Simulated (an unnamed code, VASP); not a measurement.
# Si3H2C3 (SiC(111) slab, H on both faces) in two plane-wave programs

Wanted: the spread between two codes on one cell, functional and k mesh. The cell is taken from a series of runs on this material, whose earlier steps may have relaxed, scaled, displaced or heated it; both programs get it as it stands.

Main program and level: unnamed code; plane waves, with VASP 6.6.1 beside it; revPBE with D3(BJ).

**1. Set-up**

The cell holds 200 atoms: 75 Si, 75 C and 50 H. Cell: a = 15.415 Å, b = 15.415 Å, c = 18.234 Å, α = 90.0°, β = 90.0°, γ = 60.0°. It derives from SiC (zinc-blende). As first built, before any earlier steps moved the atoms or strained the cell (in the runner's words): zinc-blende SiC (a = 4.36 A), (111) slab of 6 atomic planes, 5 x 5 surface cells, H on the broken bonds of both faces; displaced by a Gaussian of 0.02 A. Vacuum lies along c.

**2. VASP: single point, revPBE with D3(BJ)**

A single point takes one fixed geometry, so differences don't come from the geometry; what else differs is listed under the comparison.

Lines of VASP's logs that name or quote its potential files are left out.

Contents of INCAR:

```
SYSTEM = Si3H2C3
PREC = Accurate
ENCUT = 520
EDIFF = 1E-06
NELM = 120
ISMEAR = 0
SIGMA = 0.01
LREAL = Auto
ALGO = Normal
GGA = RE
IVDW = 12
NBANDS = 465
LORBIT = 11
LWAVE = .FALSE.
LCHARG = .FALSE.
ISIF = 2
LASPH = .TRUE.
GGA_COMPAT = .FALSE.
EFERMI = MIDGAP
```

Contents of POSCAR:

```
Si3H2C3
1.0
   15.4149280000      0.0000000000      0.0000000000
    7.7074640000     13.3497190000      0.0000000000
    0.0000000000      0.0000000000     18.2338060000
Si C H
75 75 50
Direct
    0.1319850000      0.1321960000      0.3683010000
    0.0633610000      0.0671880000      0.5049380000
    0.0025210000      0.9998670000      0.6448350000
    0.1349430000      0.3309470000      0.3696480000
    0.0663860000      0.2676910000      0.5072040000
    0.0003180000      0.2010610000      0.6452120000
    0.1336870000      0.5326870000      0.3689650000
    0.0659590000      0.4662870000      0.5076480000
    0.9997240000      0.4006460000      0.6447770000
    0.1340670000      0.7318390000      0.3667070000
    0.0673490000      0.6658340000      0.5055090000
    0.9991860000      0.5999160000      0.6458420000
    0.1328950000      0.9333930000      0.3686010000
    0.0687550000      0.8678560000      0.5074040000
    0.0028440000      0.7977710000      0.6438440000
    0.3346550000      0.1318690000      0.3683240000
    0.2665080000      0.0656670000      0.5062510000
    0.2007770000      0.9982790000      0.6444570000
    0.3336860000      0.3329840000      0.3685550000
    0.2663520000      0.2673740000      0.5071550000
    0.2021700000      0.1982410000      0.6460680000
    0.3327600000      0.5306130000      0.3687000000
    0.2665470000      0.4667810000      0.5053230000
    0.2010010000      0.3999460000      0.6456550000
    0.3314170000      0.7341540000      0.3711140000
    0.2651090000      0.6676340000      0.5055160000
    0.2015010000      0.5997460000      0.6444290000
    0.3320380000      0.9327360000      0.3681480000
    0.2672110000      0.8664090000      0.5083860000
    0.1975320000      0.7987080000      0.6449870000
[... 164 atom lines left out ...]
    0.9994390000      0.3985200000      0.2742130000
    0.8036430000      0.3995870000      0.7259560000
    0.0005030000      0.5991570000      0.2735020000
    0.7979010000      0.6007600000      0.7241240000
    0.9994760000      0.7988050000      0.2739840000
    0.7998450000      0.7994950000      0.7242280000
```

Contents of KPOINTS:

```
Automatic mesh
0
Gamma
1 1 1
0 0 0
```

Potentials, in the order of the species: Si, C and H (PBE family, release 64).

Run with:

```bash
export OMP_NUM_THREADS=3
mpirun -np 1 vasp_gam
```

Log:

```text
[banner, memory and clock lines left out]
running    1 mpi-ranks, on    1 nodes
[...]
Offloading initialized ...    1 GPUs detected
[...]
|                                                                             |
|               ----> ADVICE to this user running VASP <----                  |
|                                                                             |
|     You enforced a specific xc type in the INCAR file but a different       |
|     [... a line on the potential file left out ...]
|     I HOPE YOU KNOW WHAT YOU ARE DOING!                                     |
|                                                                             |

 LDA part: xc-table for (Slater+PW92), standard interpolation
 POSCAR, INCAR and KPOINTS ok, starting setup
[...]
entering main loop
       N       E                     dE             d eps       ncg     rms          rms(c)
DAV:   1     0.526723936114E+04    0.52672E+04   -0.29343E+05   946   0.123E+03
DAV:   2    -0.632770804792E+03   -0.59000E+04   -0.55929E+04  1347   0.268E+02
DAV:   3    -0.136870828118E+04   -0.73594E+03   -0.72764E+03  1180   0.959E+01
DAV:   4    -0.141109517149E+04   -0.42387E+02   -0.42289E+02  1300   0.253E+01
[...]
DAV:  26    -0.125462237431E+04   -0.61658E-05   -0.50909E-07   764   0.649E-04    0.510E-04
DAV:  27    -0.125462237623E+04   -0.19238E-05   -0.14960E-07   756   0.484E-04    0.383E-04
DAV:  28    -0.125462237665E+04   -0.41300E-06   -0.67831E-08   732   0.286E-04
   1 F= -.13307277E+04 E0= -.13307277E+04  d E =0.000000E+00
```

From OUTCAR (step 2):

```text
  FREE ENERGIE OF THE ION-ELECTRON SYSTEM (eV)
  ---------------------------------------------------
  free  energy   TOTEN  =     -1330.7277284445 eV

  energy  without entropy=    -1330.7277284445  energy(sigma->0) =    -1330.72772844
```

**3. The unnamed code: single point, revPBE with D3(BJ)**

The unnamed code runs on its PAW soft_1 files.

The same cell, functional and mesh now go to the unnamed code.

Contents of input.yaml:

```yaml
crystal:
  lattice:
    - [15.414927829866738, 0.0, 0.0]
    - [7.707463914933366, 13.349719098168322, 0.0]
    - [0.0, 0.0, 18.233806140750232]
  atoms:
    - { symbol: Si, position: [0.13198537605790053, 0.1321958863028857, 0.36830095891711645] }
    - { symbol: C, position: [0.20097224356449453, 0.00030008257092916296, 0.33601335588625114] }
    - { symbol: Si, position: [0.06336130779954521, 0.06718843973476173, 0.5049380269556214] }
    - { symbol: C, position: [0.13214996694388056, 0.1349628173194166, 0.47264619044743195] }
    - { symbol: Si, position: [0.0025209201847901865, 0.9998670415731326, 0.6448346762676941] }
    - { symbol: C, position: [0.06699093374833412, 0.06647724203319152, 0.6095507980797699] }
    - { symbol: Si, position: [0.1349431478054476, 0.33094690186466935, 0.369647832098529] }
    - { symbol: C, position: [0.20081565234002627, 0.19835187024835813, 0.3339526897791035] }
    - { symbol: Si, position: [0.06638561566106146, 0.26769071634178165, 0.5072042145514868] }
    - { symbol: C, position: [0.1304312712657518, 0.3361909379898518, 0.4721190695339915] }
    - { symbol: Si, position: [0.0003177824321998279, 0.20106110912200098, 0.6452117116737691] }
    - { symbol: C, position: [0.06701112952041295, 0.2664186154467308, 0.6094018213023946] }
    - { symbol: Si, position: [0.13368664404083933, 0.5326869237986461, 0.3689654867795955] }
    - { symbol: C, position: [0.19927281859751086, 0.3994159029627068, 0.33613231258851656] }
    - { symbol: Si, position: [0.06595863081513333, 0.4662866082772826, 0.5076477013817231] }
    - { symbol: C, position: [0.13323877636073198, 0.534772681767782, 0.4728990947168005] }
    - { symbol: Si, position: [0.9997238383719462, 0.40064560464357873, 0.6447771089104639] }
    - { symbol: C, position: [0.0668763532548031, 0.46846181619843447, 0.6075790837745159] }
    - { symbol: Si, position: [0.13406654810886107, 0.7318385279606612, 0.36670731157344577] }
    - { symbol: C, position: [0.1982931849093235, 0.599425406298043, 0.33444320664736277] }
    - { symbol: Si, position: [0.0673491961980121, 0.665833713689474, 0.5055094288295674] }
    - { symbol: C, position: [0.13379679698505648, 0.7319529891786453, 0.47236234797846977] }
    - { symbol: Si, position: [0.9991859359547791, 0.5999163895168219, 0.6458419337218421] }
    - { symbol: C, position: [0.06543978248477107, 0.6657403008425705, 0.6092658221759502] }
    - { symbol: Si, position: [0.13289507438665915, 0.9333928792954379, 0.36860069795210587] }
    - { symbol: C, position: [0.19952621200607845, 0.7982678407452171, 0.3348219838451696] }
    - { symbol: Si, position: [0.06875486734702824, 0.8678556122151898, 0.5074038919467201] }
    - { symbol: C, position: [0.13629691847279607, 0.932604344257322, 0.4731786927955409] }
    - { symbol: Si, position: [0.0028440426099043308, 0.7977707196976859, 0.6438436461204541] }
    - { symbol: C, position: [0.06493365749555484, 0.8662265056172762, 0.6103720346022655] }
    - { symbol: Si, position: [0.33465467757472145, 0.1318693578453053, 0.36832419075750517] }
    - { symbol: C, position: [0.4004719169939455, 0.9975045475495171, 0.33350088512770604] }
    - { symbol: Si, position: [0.26650772444304394, 0.06566689610876021, 0.5062512758630071] }
    - { symbol: C, position: [0.3337810486842982, 0.13377893967982613, 0.471185579284543] }
    - { symbol: Si, position: [0.2007774095214684, 0.9982792360089007, 0.6444567522278684] }
    - { symbol: C, position: [0.2643630757353677, 0.06941805098056286, 0.6113760043776671] }
    - { symbol: Si, position: [0.3336855678000172, 0.33298397360642035, 0.3685553602530892] }
    - { symbol: C, position: [0.39980107349455646, 0.19968257648195262, 0.3340118392099094] }
    - { symbol: Si, position: [0.2663519102431852, 0.2673742691591171, 0.5071548501022742] }
    - { symbol: C, position: [0.3355328950659973, 0.334091837250013, 0.47085899434408274] }
    - { symbol: Si, position: [0.20217001966004058, 0.19824106868037925, 0.6460675911821592] }
    - { symbol: C, position: [0.2689422040631907, 0.26627464798794676, 0.6113411233362022] }
    - { symbol: Si, position: [0.3327599903133654, 0.5306126648944983, 0.3687001702869241] }
    - { symbol: C, position: [0.4015149008299749, 0.39955600614883785, 0.33486336172585573] }
    - { symbol: Si, position: [0.2665469438556156, 0.4667812129801616, 0.5053232372516745] }
    - { symbol: C, position: [0.3361669884438388, 0.5318795101161715, 0.47234924754144686] }
    - { symbol: Si, position: [0.20100149568282222, 0.399946384722351, 0.6456547533392932] }
    - { symbol: C, position: [0.2648732028291126, 0.4689490973688941, 0.6112743488865211] }
    - { symbol: Si, position: [0.33141730679475984, 0.7341543608605948, 0.37111430635188586] }
    - { symbol: C, position: [0.39893594900857143, 0.5989176065406874, 0.33309143085977383] }
    - { symbol: Si, position: [0.26510851316410233, 0.6676336892144743, 0.505515639198764] }
[... 46 lines left out ...]
    - { symbol: Si, position: [0.7313230191686274, 0.33554736409546304, 0.36952644784639493] }
    - { symbol: C, position: [0.8006353031141178, 0.20139350393487324, 0.3324197534621332] }
    - { symbol: Si, position: [0.6684614245932228, 0.26640571980993977, 0.5069303487533618] }
    - { symbol: C, position: [0.7350764189269525, 0.3321966838065663, 0.47069631520878313] }
    - { symbol: Si, position: [0.6018540223695829, 0.2007437654113079, 0.6449898325603778] }
    - { symbol: C, position: [0.6660597908777999, 0.2688432317934479, 0.6112759372479015] }
    - { symbol: Si, position: [0.7346777693121694, 0.5333020085797133, 0.3682441795680787] }
    - { symbol: C, position: [0.7973532389423758, 0.4016535258804704, 0.33396954793611705] }
    - { symbol: Si, position: [0.6679333191435928, 0.46456290217774293, 0.5076287564757426] }
    - { symbol: C, position: [0.7351044228128233, 0.5328122898830462, 0.472470341682393] }
    - { symbol: Si, position: [0.5989289414294402, 0.39972250844723967, 0.6449347875886047] }
    - { symbol: C, position: [0.6667336169794004, 0.4663611204726501, 0.6088839500669887] }
    - { symbol: Si, position: [0.7330446006665493, 0.732156591893376, 0.36936984005444695] }
    - { symbol: C, position: [0.8010731387807994, 0.601064650094046, 0.33351572623523124] }
    - { symbol: Si, position: [0.667115480678505, 0.6646330953181305, 0.5077862522438228] }
    - { symbol: C, position: [0.735206568236039, 0.7337300275776101, 0.4718470798634654] }
    - { symbol: Si, position: [0.5989187896831231, 0.6008798821431035, 0.643976273155102] }
    - { symbol: C, position: [0.6685380350305513, 0.6666320902830788, 0.609130043330756] }
    - { symbol: Si, position: [0.7335566754926289, 0.9319997541109808, 0.3701434841760242] }
    - { symbol: C, position: [0.7986300863593144, 0.8011576948632972, 0.33366624838324355] }
    - { symbol: Si, position: [0.6670400892061668, 0.8660188985002439, 0.5069811134910849] }
    - { symbol: C, position: [0.7334910534729053, 0.9345308321272632, 0.47206640219609936] }
    - { symbol: Si, position: [0.5990028130080025, 0.801915251840207, 0.644568489006043] }
    - { symbol: C, position: [0.667228432356164, 0.8671746134697134, 0.6094039433208772] }
    - { symbol: Si, position: [0.9329993365438932, 0.13504631664772296, 0.368799687954452] }
    - { symbol: C, position: [0.0011464486810271936, 0.0006885066421052153, 0.33347651404583734] }
    - { symbol: Si, position: [0.86597541239892, 0.06907229120481678, 0.5072388471098219] }
    - { symbol: C, position: [0.933184539766457, 0.1352279979479593, 0.47033659697471014] }
    - { symbol: Si, position: [0.796719328702016, 0.001105125072498844, 0.6438478257879766] }
    - { symbol: C, position: [0.866540016707204, 0.06569133744535526, 0.6105259917323008] }
    - { symbol: Si, position: [0.9328654074662474, 0.33591109816064474, 0.36686237682448747] }
    - { symbol: C, position: [0.0022217162228672952, 0.19928753112993053, 0.3314767627570272] }
    - { symbol: Si, position: [0.8672420897570662, 0.26507091026505625, 0.506659879237687] }
    - { symbol: C, position: [0.9323554394102908, 0.33362555367124036, 0.47136606272960546] }
    - { symbol: Si, position: [0.8003715954080026, 0.2016453183684956, 0.6451213011341775] }
    - { symbol: C, position: [0.8677768973974986, 0.26602852087474094, 0.6115694305893581] }
    - { symbol: Si, position: [0.9351273311629709, 0.5332493704660669, 0.3674196814930493] }
    - { symbol: C, position: [0.996728100848825, 0.4018349634028705, 0.33188608378606027] }
    - { symbol: Si, position: [0.8683016419870014, 0.46703502651260015, 0.5052277429289018] }
    - { symbol: C, position: [0.931974568894566, 0.5348758474896317, 0.4732508892056976] }
    - { symbol: Si, position: [0.8012434912293869, 0.3968134899222247, 0.6456882493566136] }
    - { symbol: C, position: [0.8660120662054749, 0.4689388182812644, 0.6107793641040218] }
    - { symbol: Si, position: [0.9350002853563624, 0.7326665971819855, 0.36998845993830737] }
    - { symbol: C, position: [0.0010338115988770332, 0.5994288341530806, 0.3327259201894244] }
    - { symbol: Si, position: [0.8659844888069977, 0.667275327534038, 0.5069909809883895] }
    - { symbol: C, position: [0.932988788314073, 0.7355633352337916, 0.47461009569837803] }
    - { symbol: Si, position: [0.8000961318396511, 0.5989690532499893, 0.6440904764733509] }
    - { symbol: C, position: [0.8675621449442309, 0.6662996347114887, 0.6097111968092149] }
    - { symbol: Si, position: [0.9304428406262087, 0.9368534800875276, 0.37000468357321153] }
    - { symbol: C, position: [7.723557125611792e-05, 0.7970934200283123, 0.335314976840223] }
    - { symbol: Si, position: [0.8684529461623143, 0.8650060990622918, 0.5081784358422746] }
    - { symbol: C, position: [0.9329932145841712, 0.9339744894343281, 0.47076818655825053] }
    - { symbol: Si, position: [0.8010910707567341, 0.8004366104331804, 0.6455755964270601] }
    - { symbol: C, position: [0.8663335891879425, 0.8643616588357391, 0.6123218725759025] }
    - { symbol: H, position: [0.2003934197377327, 0.0012720431651701242, 0.27357028885230417] }
    - { symbol: H, position: [0.002364143123168805, 0.9989812457188365, 0.7246659994833513] }
    - { symbol: H, position: [0.19753428810119494, 0.20211837874642652, 0.2744722743326492] }
    - { symbol: H, position: [0.9979078891547339, 0.20006243738772048, 0.7255058200271349] }
    - { symbol: H, position: [0.20054616997553865, 0.4008428407427395, 0.27354054961780605] }
    - { symbol: H, position: [0.002159682152019825, 0.4002155201025035, 0.7254486422687827] }
    - { symbol: H, position: [0.20075182346402737, 0.6013014019125519, 0.2727364688395294] }
    - { symbol: H, position: [0.0012791131614578117, 0.596516585388793, 0.7258594358861588] }
    - { symbol: H, position: [0.19824873198696116, 0.8015803292082895, 0.2735942543303488] }
    - { symbol: H, position: [0.9989891979694723, 0.8026759493724864, 0.7266361912864412] }
    - { symbol: H, position: [0.3993004664493797, 5.44415106146984e-05, 0.2732593800761464] }
    - { symbol: H, position: [0.20009283635184666, 0.9985200020909951, 0.7265234175989964] }
    - { symbol: H, position: [0.40217138811550335, 0.1984585765621558, 0.27417257632354514] }
    - { symbol: H, position: [0.19972244767662142, 0.20187040242236187, 0.7250838489086351] }
    - { symbol: H, position: [0.399313044182324, 0.40044945238267043, 0.2750441602425215] }
    - { symbol: H, position: [0.20219797572289513, 0.39796574131430695, 0.7248486693569354] }
    - { symbol: H, position: [0.3987554670315882, 0.5991727918730153, 0.2742253111794289] }
    - { symbol: H, position: [0.20097530440995034, 0.6010526345700405, 0.7258776835784911] }
    - { symbol: H, position: [0.4007358921657553, 0.7989139592518787, 0.2732800062894113] }
    - { symbol: H, position: [0.19779509336220494, 0.7978654836249827, 0.7261366344263741] }
    - { symbol: H, position: [0.5980847057066871, 0.0033942034980510905, 0.27319881918329175] }
    - { symbol: H, position: [0.3978107708314205, 0.9994200126485213, 0.7264907098169974] }
    - { symbol: H, position: [0.599204993344832, 0.20224335708786423, 0.2735312145346947] }
    - { symbol: H, position: [0.40080232322529286, 0.20006851730565392, 0.7241718835349734] }
    - { symbol: H, position: [0.5990078819095432, 0.3979743932379729, 0.2739993543990267] }
    - { symbol: H, position: [0.4004364322288682, 0.39983580654223816, 0.7243579607368194] }
    - { symbol: H, position: [0.5979406586671797, 0.6014632272972364, 0.2736248378787638] }
    - { symbol: H, position: [0.3992859247557522, 0.598555488270874, 0.725053836098865] }
    - { symbol: H, position: [0.5983505470040921, 0.7998329713024975, 0.27494870164893703] }
    - { symbol: H, position: [0.403042093921591, 0.7977166862253744, 0.7257946725816726] }
    - { symbol: H, position: [0.8005583506267827, 0.9989464152879558, 0.2746679066424508] }
    - { symbol: H, position: [0.5992952790974234, 0.00264853803015232, 0.7266280091964898] }
    - { symbol: H, position: [0.8003955356248817, 0.20176018721033515, 0.27268400825242795] }
    - { symbol: H, position: [0.5987346200700923, 0.19896801103512002, 0.725439305227002] }
    - { symbol: H, position: [0.7983316373717958, 0.4007045667836614, 0.2712243288930597] }
    - { symbol: H, position: [0.601844582021689, 0.3996769724245545, 0.7250953885615207] }
    - { symbol: H, position: [0.7999656084437526, 0.600723108761392, 0.27260049798916686] }
    - { symbol: H, position: [0.5987106445066172, 0.6009744099415117, 0.7247539507806249] }
    - { symbol: H, position: [0.8005623700048957, 0.7997544327618216, 0.2731961800078659] }
    - { symbol: H, position: [0.599706385577812, 0.7988573791883433, 0.7260467349450815] }
    - { symbol: H, position: [0.9995259725644633, 0.999699415019307, 0.27484151229590426] }
    - { symbol: H, position: [0.7980103893972071, 0.9998953709829728, 0.7251918984201652] }
    - { symbol: H, position: [0.00014125445922256316, 0.20114569904990348, 0.2727609135706009] }
    - { symbol: H, position: [0.7985740753477897, 0.20283289210910838, 0.7272070768349744] }
    - { symbol: H, position: [0.9994386148570739, 0.3985199387311709, 0.27421274860893097] }
    - { symbol: H, position: [0.8036425287828364, 0.3995868263456999, 0.7259564473414599] }
    - { symbol: H, position: [0.0005033464005963304, 0.5991570576716827, 0.2735023295493228] }
    - { symbol: H, position: [0.7979008768808439, 0.6007598677624008, 0.7241243694272295] }
    - { symbol: H, position: [0.9994756065497133, 0.7988049261879353, 0.27398368803541456] }
    - { symbol: H, position: [0.7998453930144729, 0.7994945239922653, 0.7242281757043125] }
basis:
  ecutwfc: 420.0
kpoints:
  mp_grid:
    grid: [1, 1, 1]
hamiltonian:
  xc: revpbe
  dispersion: d3bj
  pseudopotentials:
    kind: paw
    xc_functional: pbe
    paw:
      folder: "./paw"
scf:
  occupations:
    method: fixed
output:
  forces: true
  eigenvalues: true
```

Run with:

```bash
python test_settings.py
```

This run, without the script's others, took 34 s on 4 threads of Intel Xeon Platinum 8375C at 2.90GHz (Ice Lake), shared host.

(Part 1 of 2 ends here.)

[Lines on the potential files, build, host, timing and source positions are cut from VASP's logs without a mark.]

[Logs are printed without paths, hosts, clocks, repeated set-up lines and the standing remarks that a program may print on its own settings, such as how far it seeks lower states.]

[Hosts, paths, dates, database ids (printed as entryN), source tags and the programs' standing remarks are cut or masked in the printed files.]

[VASP runs that did not converge can be left out without a line of their own.]
